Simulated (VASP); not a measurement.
Calculation: PBEsol GGA, VASP's PBE PAW potentials (set 64) (plane waves; VASP).

The input files of a VASP run:

File POSCAR:
```
TlBr
1.0
  3.9104678260   0.0000000000  -0.0097761696
  0.0000000000   3.9104678260   0.0000000000
 -0.0097761696   0.0000000000   3.9104678260
Tl Br
1 1
Cart
  0.0000000000   0.0000000000   0.0000000000
  1.9503458282   1.9552339130   1.9503458282
```

KPOINTS:
```
Automatic
0
G
  6 6 6
0 0 0
```

### INCAR
```
ALGO  =  Normal
EDIFF  =  1E-7
EDIFFG  =  -0.01
ENCUT  =  480
GGA  =  PS
IBRION  =  2
ISIF  =  2
ISMEAR  =  0
LASPH  =  T
LCHARG  =  F
LMAXMIX  =  4
LREAL  =  F
LWAVE  =  F
NELM  =  100
NSW  =  30
PREC  =  Accurate
SIGMA  =  0.05
SYSTEM  =  TlBr
```

POTCAR, in this order: Tl_d Br (PBE.64 set). Program: vasp_std.

Question: What does the run give for the energy per atom (σ→0)?

Answer: 
| Property | Result |
|---|---|
| energy per atom (σ→0) | -3.015 eV/atom |

File OSZICAR:
```
...
DAV:   7    -0.603114847360E+01    0.18833E-01   -0.10332E-01  1540   0.169E+00    0.926E-01
DAV:   8    -0.603071915725E+01    0.42932E-03   -0.12425E-02  1558   0.857E-01    0.144E-01
DAV:   9    -0.603054516641E+01    0.17399E-03   -0.91926E-04  1758   0.204E-01    0.563E-02
DAV:  10    -0.603060169346E+01   -0.56527E-04   -0.14842E-04  1546   0.746E-02    0.143E-02
DAV:  11    -0.603059787393E+01    0.38195E-05   -0.21210E-05  1540   0.347E-02    0.404E-03
DAV:  12    -0.603059816072E+01   -0.28679E-06   -0.15853E-06  1636   0.915E-03    0.151E-03
DAV:  13    -0.603059816373E+01   -0.30100E-08   -0.74279E-08   932   0.209E-03
   1 F= -.60305982E+01 E0= -.60305982E+01  d E =-.603060E+01
```

The compound is TlBr in the CsCl type structure. This cell was strained or had an atom moved on purpose.
